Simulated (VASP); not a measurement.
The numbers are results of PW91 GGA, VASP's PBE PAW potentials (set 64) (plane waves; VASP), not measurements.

VASP input:

### POSCAR
```
Sn
1
    0.0000000000     3.3572422850     3.3572422850
    3.3572422850     0.0000000000     3.3572422850
    3.3572422850     3.3572422850     0.0000000000
Sn
2
Direct
  0.0000000000   0.0000000000   0.0000000000
  0.2500000000   0.2500000000   0.2500000000
```

### KPOINTS
```
Automatic mesh
0
G
10 10 10
```

INCAR:
```
PREC = Accurate
ALGO = Normal   # blocked Davidson
LMAXMIX = 4
ISIF = 2
GGA = 91   # PW91
SYSTEM = Sn
EDIFF = 1E-7   # SCF stop (eV)
ISMEAR = 1   # Methfessel-Paxton
LREAL = .FALSE.
LCHARG = .FALSE.
LWAVE = .FALSE.
NELM = 100   # most electronic steps
SIGMA = 0.1   # width (eV)
LASPH = .TRUE.   # aspherical one-centre terms
ENCUT = 520
```

POTCAR, in this order: Sn_d (PBE.64 set). Program: vasp_std.

Q: What will the output report for the number of irreducible k-points (NKPTS), largest plane-wave count, number of space-group operations, FFT grid (NGX, NGY, NGZ)?

A: 
| Item | Value |
|---|---|
| number of irreducible k-points (NKPTS) | 47 |
| largest plane-wave count | 2085 |
| number of space-group operations | 48 |
| FFT grid (NGX, NGY, NGZ) | 36 × 36 × 36 |

The compound is Sn in the diamond structure, grey tin, stable below 13 °C. This cell is one point of a volume scan, at 1.03 of the reference volume.
